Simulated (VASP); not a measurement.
Given:

```
CELL_PARAMETERS angstrom
      0.00000     3.08018     3.08018
      3.08018     0.00000     3.08018
      3.08018     3.08018     0.00000
ATOMIC_POSITIONS crystal
  Hg 0.00000 0.00000 0.00000
  Se 0.25000 0.25000 0.25000
```

Calculation: MS2 meta-GGA, VASP's PBE PAW potentials (set 64) (plane waves; VASP). Numerical set-up: 520 eV cut-off, 12×12×12 Γ-centred mesh, tetrahedra with Blöchl corrections, potentials Hg Se.

Task: Give the energies of bands 2 to 11 at the high-symmetry points, in eV from the Fermi level.

Result: 
| band | Γ | X | U | L | W |
|---|---|---|---|---|---|
| 2 | -6.95 | -6.78 | -6.72 | -6.78 | -6.67 |
| 3 | -6.95 | -6.47 | -6.55 | -6.78 | -6.57 |
| 4 | -6.95 | -6.47 | -6.38 | -6.20 | -6.31 |
| 5 | -6.24 | -6.14 | -6.19 | -6.20 | -6.29 |
| 6 | -6.24 | -5.90 | -5.75 | -5.94 | -5.67 |
| 7 | -0.80 | -4.88 | -5.03 | -5.27 | -5.07 |
| 8 | 0.00 | -2.18 | -2.74 | -0.92 | -2.58 |
| 9 | 0.00 | -2.18 | -1.78 | -0.92 | -2.31 |
| 10 | 0.00 | 2.89 | 3.04 | 1.27 | 3.69 |
| 11 | 5.68 | 3.14 | 4.59 | 6.41 | 5.21 |

It has no gap at this level: it comes out as a metal or semimetal.

The compound is HgSe in the zinc blende structure. It was relaxed first.
